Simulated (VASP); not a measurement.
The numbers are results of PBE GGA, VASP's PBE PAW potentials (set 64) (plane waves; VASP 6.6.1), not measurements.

The input files of a VASP run:

### INCAR
```
# general
SYSTEM =WS2
PREC   =Accurate
ENCUT  =400
LREAL  =.FALSE.
LASPH  =.TRUE.

# electronic loop
EDIFF  =1E-6
NELM   =100
ALGO   =Normal
LMAXMIX=6

# smearing
ISMEAR =0
SIGMA  =0.05

# functional
GGA    =PE

# output
LWAVE  =.FALSE.
LCHARG =.TRUE.
```

### POSCAR
```
WS2
1.0
  3.1876719209   0.0000000000   0.0000000000
 -1.5938359605   2.7606051380   0.0000000000
  0.0000000000   0.0000000000  24.9535649294
W S
2 4
Cartesian
 -0.0000015939   1.8404043455  15.9503048287
  1.5938375543   0.9202007925   9.0032601007
 -0.0000015939   1.8404043455   7.4329750276
  1.5938375543   0.9202007925  17.5205899018
  1.5938375543   0.9202007925  14.3789533051
 -0.0000015939   1.8404043455  10.5746116243
```

### KPOINTS
```
K-points
0
Gamma
  7 7 1
0 0 0
```

POTCAR, in this order: W_sv S (PBE.64 set). Program: vasp_std.

Q: What will the output report for the number of irreducible k-points (NKPTS), largest plane-wave count, number of space-group operations, FFT grid (NGX, NGY, NGZ)?

A: 
```
Property                                        Value
--------------------------------------  -------------
number of irreducible k-points (NKPTS)              8
largest plane-wave count                         4023
number of space-group operations                   12
FFT grid (NGX, NGY, NGZ)                24 × 24 × 168
```

The cell is a sheet with vacuum, built from a database entry that may be metastable or hypothetical.
